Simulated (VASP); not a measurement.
All values below come from HSE06 screened hybrid, VASP's PBE PAW potentials (set 64) (plane waves; VASP 6.6.1).

Input for VASP

File KPOINTS:
```
Automatic
0
gamma
 1 1 1
```

POSCAR:
```
C36HSi36
1
    4.6409808259    -8.0384148410     0.0000000000
    4.6409808259     8.0384148410     0.0000000000
    0.0000000000     0.0000000000    10.1276834097
Si C H
36 36 1
Direct
  0.9997915254   0.9994556048   0.0009419773
  0.0001864420   0.9985975274   0.5005064036
  0.2213314111   0.1110518263   0.7517244010
  0.1120013399   0.2212471518   0.2505413328
  0.9988973844   0.3328980561   0.0032704649
  0.9992023488   0.3309606711   0.5015805866
  0.2167179838   0.4437965685   0.7635815192
  0.1128518826   0.5571409112   0.2513438806
  0.9996888398   0.6667229164   0.0011478805
  0.0010646927   0.6676217704   0.5006163129
  0.2213627218   0.7785645567   0.7517944227
  0.1126459501   0.8892787024   0.2510348618
  0.3332651261   0.0000975300   0.0005974106
  0.3351481980   0.0007108345   0.5005694262
  0.5551131878   0.1111362754   0.7516201130
  0.4472963303   0.2219285444   0.2497293258
  0.3331308267   0.3331682085   0.0022480453
  0.3377140445   0.3234927423   0.4929048021
  0.5549813306   0.4439152517   0.7523862120
  0.4467037333   0.5570754791   0.2504973807
  0.3332967829   0.6676614237   0.0025266646
  0.3373612201   0.6774910653   0.4971382214
  0.5550558946   0.7783101382   0.7521720655
  0.4469928148   0.8910371806   0.2505486776
  0.6669223959   0.0001510186   0.0014530095
  0.6691288909   0.0019614297   0.5010776008
  0.8879021137   0.1100125060   0.7527091832
  0.7802348027   0.2232259961   0.2527682391
  0.6669160836   0.3336729925   0.0012951249
  0.6698387996   0.3333611129   0.5008996204
  0.8879591846   0.4450345143   0.7524704781
  0.7794156399   0.5563167178   0.2510614711
  0.6663769928   0.6666665487   0.0008435840
  0.6677477164   0.6671794657   0.4998993705
  0.8879843604   0.7774233074   0.7514865487
  0.7792984351   0.8893775547   0.2510376914
  0.9997828557   0.9999801686   0.8134438451
  0.0006465491   0.9998314955   0.3134486383
  0.2217241838   0.1097546514   0.5618819831
  0.1108344768   0.2220272662   0.0624792850
  0.9963657851   0.3320741201   0.8156925181
  0.0043834879   0.3350723256   0.3158727609
  0.2342894249   0.4529818510   0.5653991880
  0.1110426601   0.5556991669   0.0628973791
  0.9997229322   0.6670412240   0.8136345337
  0.0007543367   0.6669775890   0.3135680776
  0.2222369929   0.7797468640   0.5622663494
  0.1116784897   0.8891727097   0.0622455421
  0.3332341845   0.0008103563   0.8131376121
  0.3345907295   0.0006119665   0.3132736913
  0.5569015604   0.1118138556   0.5625644158
  0.4451496904   0.2224912416   0.0617741886
  0.3315880578   0.3336718545   0.8141109947
  0.3346089815   0.3329927219   0.3101191712
  0.5556831407   0.4429015461   0.5611435635
  0.4444442559   0.5560516838   0.0622786004
  0.3321993054   0.6673845778   0.8146781941
  0.3348204386   0.6682738932   0.3120617813
  0.5565351684   0.7795781826   0.5620130846
  0.4452935620   0.8901553980   0.0623057567
  0.6662948465   0.0002252121   0.8139708424
  0.6684710693   0.0009627472   0.3138397440
  0.8921800837   0.1126462910   0.5634278519
  0.7783820972   0.2227764005   0.0637187897
  0.6661756537   0.3335220678   0.8137015854
  0.6685024772   0.3340130453   0.3136907109
  0.8935819585   0.4451665011   0.5631338452
  0.7778580738   0.5560034717   0.0622962637
  0.6658864133   0.6665711366   0.8131388192
  0.6672987816   0.6668976115   0.3131655289
  0.8882407028   0.7768426662   0.5623743459
  0.7780583905   0.8889999789   0.0622327565
  0.3577857744   0.4916080591   0.6088944513
```

### INCAR
```
! general
SYSTEM   = C36HSi36
PREC     = Normal
ENCUT    = 400
LREAL    = Auto
LASPH    = T
ISYM     = 0
NELECT   = 287.0

! electronic loop
EDIFF    = 1E-5
NELM     = 50
NELMIN   = 4
ALGO     = Normal

! smearing
ISMEAR   = 0
SIGMA    = 0.05

! functional
GGA      = PE
LHFCALC  = T
AEXX     = 0.25
HFSCREEN = 0.2
PRECFOCK = Fast

! spin
ISPIN    = 2
MAGMOM   = 73*0.0137
NUPDOWN  = 1

! ions
ISIF     = 0

! output
LWAVE    = F
LCHARG   = F
LORBIT   = 10
```

POTCAR, in this order: Si C H (PBE.64 set). Program: vasp_gam. Read from the step before: WAVECAR.

Output of the run:

File OUTCAR:
```
 ion  position               nearest neighbor table
   1  1.000  0.999  0.001-  72 1.89  48 1.89  40 1.89  37 1.90  27 3.09   9 3.09   3 3.09  36 3.09
                            33 3.09  13 3.09  25 3.09  35 3.09   4 3.09  17 3.10   5 3.10  12 3.10
   2  0.000  0.999  0.501-  39 1.89  71 1.89  38 1.89  63 1.90  10 3.08  18 3.08  34 3.08  36 3.09
                            26 3.09   6 3.09  12 3.09  14 3.10   4 3.10  35 3.10   3 3.10  27 3.12
   3  0.221  0.111  0.752-  37 1.89  49 1.89  53 1.90  39 1.92  11 3.09   1 3.09  27 3.09  13 3.09
                            19 3.09  35 3.10  15 3.10  17 3.10   2 3.10   7 3.11  14 3.12  18 3.13
   4  0.112  0.221  0.251-  54 1.89  38 1.89  42 1.90  40 1.90  18 3.05  17 3.08  36 3.08  12 3.08
                             5 3.09  28 3.09   1 3.09   2 3.10   6 3.11  16 3.11  20 3.11   8 3.11
   5  0.999  0.333  0.003-  64 1.88  40 1.89  44 1.89  41 1.90   7 2.99  28 3.08  25 3.09  29 3.09
                             4 3.09   8 3.09   9 3.09   1 3.10  17 3.10  21 3.11  27 3.11  31 3.11
   6  0.999  0.331  0.502-  63 1.86  67 1.87  42 1.88  43 2.00  26 3.06  30 3.07  28 3.07   2 3.09
                            27 3.10   4 3.11  10 3.12   8 3.12  31 3.12
   7  0.217  0.444  0.764-  41 1.85  57 1.87  53 1.88  73 1.95  43 2.01   5 2.99  21 3.02  17 3.03
                            31 3.06  27 3.08  11 3.09   3 3.11  23 3.12  19 3.14
   8  0.113  0.557  0.251-  58 1.89  46 1.89  42 1.90  44 1.91  22 3.08  21 3.08  12 3.08  32 3.09
                             5 3.09  10 3.09  28 3.09  20 3.10  24 3.10   9 3.10   4 3.11   6 3.12
   9  1.000  0.667  0.001-  68 1.89  48 1.89  44 1.89  45 1.90  31 3.09   1 3.09  32 3.09  29 3.09
                            11 3.09  21 3.09  33 3.09   5 3.09  13 3.10  35 3.10  12 3.10   8 3.10
  10  0.001  0.668  0.501-  47 1.88  71 1.89  46 1.89  67 1.90   2 3.08  22 3.08  30 3.09  34 3.09
                            32 3.09  12 3.09   8 3.09  14 3.10  11 3.10  35 3.11  31 3.12   6 3.12
  11  0.221  0.779  0.752-  45 1.89  49 1.89  57 1.89  47 1.92  13 3.09   3 3.09   7 3.09  35 3.09
                             9 3.09  15 3.09  31 3.10  23 3.10  10 3.10  21 3.11  14 3.11  22 3.11
  12  0.113  0.889  0.251-  50 1.89  46 1.90  38 1.90  48 1.91   8 3.08   4 3.08  32 3.09   2 3.09
                            10 3.09  36 3.09  13 3.09  24 3.10  14 3.10  16 3.10   9 3.10   1 3.10
  13  0.333  0.000  0.001-  48 1.89  60 1.89  52 1.89  49 1.90  11 3.09  21 3.09  15 3.09  16 3.09
                            17 3.09   1 3.09   3 3.09  12 3.09   9 3.10  29 3.10  25 3.10  24 3.10
  14  0.335  0.001  0.501-  47 1.88  51 1.89  39 1.89  50 1.90  18 2.99  22 3.01  26 3.09  24 3.10
                            12 3.10  10 3.10  15 3.10  30 3.10   2 3.10  16 3.10  11 3.11   3 3.12
  15  0.555  0.111  0.752-  49 1.89  61 1.89  65 1.89  51 1.91  13 3.09  23 3.09  19 3.09  11 3.09
                            27 3.09  31 3.09  14 3.10  29 3.10   3 3.10  25 3.10  30 3.10  26 3.11
  16  0.447  0.222  0.250-  50 1.89  66 1.89  54 1.90  52 1.90  18 2.99  24 3.07  29 3.07  28 3.08
                            13 3.09  17 3.09  32 3.09  12 3.10  14 3.10   4 3.11  30 3.11  20 3.11
  17  0.333  0.333  0.002-  40 1.89  52 1.89  56 1.89  53 1.91   7 3.03   4 3.08  20 3.09  13 3.09
                            16 3.09  33 3.09  19 3.10   1 3.10  29 3.10   5 3.10   3 3.10  21 3.10
  18  0.338  0.323  0.493-  54 1.85  39 1.86  55 1.89  73 1.89  43 2.01  14 2.99  16 2.99  30 3.04
                             4 3.05   2 3.08  20 3.09  34 3.13   3 3.13
  19  0.555  0.444  0.752-  65 1.89  69 1.89  53 1.90  55 1.94  31 3.09  33 3.09  29 3.09  15 3.09
                            35 3.09   3 3.09  17 3.10  23 3.10  34 3.12  30 3.13   7 3.14
  20  0.447  0.557  0.250-  70 1.88  58 1.90  54 1.90  56 1.91  33 3.08  36 3.09  34 3.09  21 3.09
...
```

File OSZICAR:
```
       N       E                     dE             d eps       ncg     rms          rms(c)
DAV:   1    -0.639423860083E+03   -0.63942E+03   -0.11102E+01   735   0.775E+00    0.157E+01
DAV:   2    -0.639542988115E+03   -0.11913E+00   -0.37217E-01   801   0.133E+00    0.115E+01
DAV:   3    -0.639529634487E+03    0.13354E-01   -0.36288E-02   852   0.313E-01    0.681E+00
DAV:   4    -0.639526579075E+03    0.30554E-02   -0.23728E-02   822   0.161E-01    0.393E+00
DAV:   5    -0.639527971061E+03   -0.13920E-02   -0.20219E-02   816   0.109E-01    0.225E+00
DAV:   6    -0.639530571223E+03   -0.26002E-02   -0.18447E-02   834   0.934E-02    0.129E+00
DAV:   7    -0.639533333660E+03   -0.27624E-02   -0.16706E-02   828   0.877E-02    0.750E-01
DAV:   8    -0.639535876458E+03   -0.25428E-02   -0.14650E-02   828   0.816E-02    0.448E-01
DAV:   9    -0.639538072634E+03   -0.21962E-02   -0.12498E-02   819   0.761E-02    0.284E-01
DAV:  10    -0.639539904911E+03   -0.18323E-02   -0.10419E-02   828   0.698E-02    0.197E-01
DAV:  11    -0.639541398570E+03   -0.14937E-02   -0.85094E-03   828   0.636E-02    0.152E-01
DAV:  12    -0.639542597793E+03   -0.11992E-02   -0.68557E-03   831   0.572E-02    0.127E-01
DAV:  13    -0.639543548913E+03   -0.95112E-03   -0.54484E-03   819   0.511E-02    0.110E-01
DAV:  14    -0.639544296896E+03   -0.74798E-03   -0.42941E-03   810   0.454E-02    0.968E-02
DAV:  15    -0.639544881654E+03   -0.58476E-03   -0.33633E-03   810   0.401E-02    0.857E-02
DAV:  16    -0.639545336935E+03   -0.45528E-03   -0.26221E-03   810   0.354E-02    0.759E-02
DAV:  17    -0.639545689899E+03   -0.35296E-03   -0.20327E-03   810   0.310E-02    0.671E-02
DAV:  18    -0.639545962837E+03   -0.27294E-03   -0.15722E-03   801   0.273E-02    0.592E-02
DAV:  19    -0.639546173567E+03   -0.21073E-03   -0.12144E-03   786   0.240E-02    0.521E-02
DAV:  20    -0.639546336091E+03   -0.16252E-03   -0.93673E-04   765   0.211E-02    0.459E-02
DAV:  21    -0.639546461384E+03   -0.12529E-03   -0.72231E-04   747   0.185E-02    0.403E-02
DAV:  22    -0.639546557761E+03   -0.96377E-04   -0.55468E-04   696   0.162E-02    0.354E-02
DAV:  23    -0.639546631851E+03   -0.74090E-04   -0.42737E-04   666   0.145E-02    0.311E-02
DAV:  24    -0.639546688794E+03   -0.56943E-04   -0.32842E-04   615   0.128E-02    0.273E-02
DAV:  25    -0.639546732545E+03   -0.43751E-04   -0.25332E-04   513   0.115E-02    0.239E-02
DAV:  26    -0.639546766279E+03   -0.33734E-04   -0.19525E-04   495   0.105E-02    0.210E-02
DAV:  27    -0.639546792300E+03   -0.26021E-04   -0.14984E-04   441   0.908E-03    0.183E-02
DAV:  28    -0.639546812410E+03   -0.20110E-04   -0.11614E-04   444   0.805E-03    0.160E-02
DAV:  29    -0.639546827924E+03   -0.15514E-04   -0.88950E-05   441   0.698E-03    0.140E-02
DAV:  30    -0.639546839836E+03   -0.11912E-04   -0.68650E-05   435   0.619E-03    0.123E-02
DAV:  31    -0.639546848983E+03   -0.91471E-05   -0.52765E-05   414   0.555E-03
   1 F= -.63954685E+03 E0= -.63954685E+03  d E =-.239781E-09  mag=     1.0000
```

**OUTCAR**
```
------------------------ aborting loop because EDIFF is reached ----------------------------------------
  volume of cell :      755.65
      direct lattice vectors                 reciprocal lattice vectors
     4.640980826 -8.038414841  0.000000000     0.107735847 -0.062201318  0.000000000
     4.640980826  8.038414841  0.000000000     0.107735847  0.062201318  0.000000000
     0.000000000  0.000000000 10.127683410     0.000000000  0.000000000  0.098739263
  FREE ENERGIE OF THE ION-ELECTRON SYSTEM (eV)
  ---------------------------------------------------
  free  energy   TOTEN  =      -639.5468489827 eV

  energy  without entropy=     -639.5468489824  energy(sigma->0) =     -639.54684898

  exchange ACFDT corr.  =         0.00000000  see jH, gK, PRB 81, 115126

 total charge

# of ion       s       p       d       tot
------------------------------------------
    1        0.702   0.974   0.000   1.676
    2        0.702   0.975   0.000   1.677
    3        0.704   0.969   0.000   1.672
    4        0.706   0.974   0.000   1.679
    5        0.702   0.979   0.000   1.681
    6        0.706   0.929   0.000   1.635
    7        0.712   0.967   0.000   1.679
    8        0.705   0.972   0.000   1.677
    9        0.702   0.973   0.000   1.675
   10        0.702   0.974   0.000   1.676
   11        0.704   0.970   0.000   1.675
   12        0.705   0.970   0.000   1.675
   13        0.702   0.974   0.000   1.677
   14        0.702   0.977   0.000   1.679
   15        0.705   0.971   0.000   1.676
   16        0.705   0.972   0.000   1.678
   17        0.702   0.973   0.000   1.675
   18        0.713   0.963   0.000   1.676
   19        0.704   0.968   0.000   1.672
   20        0.705   0.971   0.000   1.676
   21        0.702   0.975   0.000   1.677
   22        0.708   0.978   0.000   1.686
   23        0.704   0.969   0.000   1.673
   24        0.705   0.972   0.000   1.677
   25        0.702   0.974   0.000   1.676
   26        0.702   0.972   0.000   1.673
   27        0.705   0.973   0.000   1.677
   28        0.705   0.966   0.000   1.671
   29        0.702   0.973   0.000   1.675
   30        0.701   0.969   0.000   1.670
   31        0.705   0.973   0.000   1.678
   32        0.705   0.971   0.000   1.676
   33        0.702   0.973   0.000   1.675
   34        0.702   0.971   0.000   1.673
   35        0.704   0.970   0.000   1.675
   36        0.705   0.971   0.000   1.676
   37        0.827   1.717   0.000   2.544
   38        0.827   1.717   0.000   2.544
   39        0.830   1.719   0.000   2.550
   40        0.828   1.715   0.000   2.543
   41        0.829   1.729   0.000   2.558
   42        0.826   1.708   0.000   2.534
   43        0.827   1.732   0.000   2.559
   44        0.828   1.714   0.000   2.542
   45        0.827   1.717   0.000   2.544
   46        0.827   1.716   0.000   2.544
   47        0.830   1.721   0.000   2.551
   48        0.828   1.712   0.000   2.540
   49        0.827   1.716   0.000   2.544
   50        0.827   1.715   0.000   2.542
   51        0.828   1.712   0.000   2.540
   52        0.829   1.717   0.000   2.545
   53        0.827   1.713   0.000   2.540
   54        0.829   1.726   0.000   2.555
   55        0.827   1.701   0.000   2.528
   56        0.828   1.715   0.000   2.543
   57        0.828   1.718   0.000   2.545
   58        0.828   1.721   0.000   2.549
   59        0.828   1.707   0.000   2.535
   60        0.829   1.716   0.000   2.545
   61        0.827   1.717   0.000   2.544
   62        0.827   1.714   0.000   2.541
   63        0.829   1.713   0.000   2.542
   64        0.828   1.711   0.000   2.540
   65        0.827   1.716   0.000   2.544
   66        0.827   1.714   0.000   2.541
   67        0.828   1.706   0.000   2.534
   68        0.828   1.712   0.000   2.541
   69        0.827   1.714   0.000   2.541
   70        0.827   1.717   0.000   2.545
   71        0.828   1.713   0.000   2.542
   72        0.828   1.712   0.000   2.541
   73        0.588   0.071   0.000   0.659
--------------------------------------------------
tot         55.740  96.770   0.000 152.510

 magnetization (x)

# of ion       s       p       d       tot
------------------------------------------
    1       -0.001  -0.000   0.000  -0.001
    2       -0.001   0.000   0.000  -0.001
    3       -0.001  -0.001   0.000  -0.002
    4       -0.001  -0.000   0.000  -0.001
    5       -0.001  -0.000   0.000  -0.001
    6       -0.001  -0.000   0.000  -0.001
    7       -0.001  -0.002   0.000  -0.003
    8       -0.001   0.000   0.000  -0.001
    9       -0.001  -0.000   0.000  -0.001
   10       -0.001   0.000   0.000  -0.001
   11       -0.001  -0.000   0.000  -0.001
   12       -0.001  -0.000   0.000  -0.001
...
```
(Selected blocks of OUTCAR.)

The cell is charged, with a uniform compensating background. The supercell is sampled at Γ alone, which is coarse: total energies, pressure and levels can be off, energies of defects by several tenths of an eV.

The cell is a supercell with a defect, built from SiC (4h): H_i, charge +2. The unpaired spin is spread evenly over the carbon atoms, with none on H: the second hole sits in the valence band, so this is H⁺ with a delocalised hole and not a true 2+ state of the defect. The cell's shape comes from a PBE relaxation.
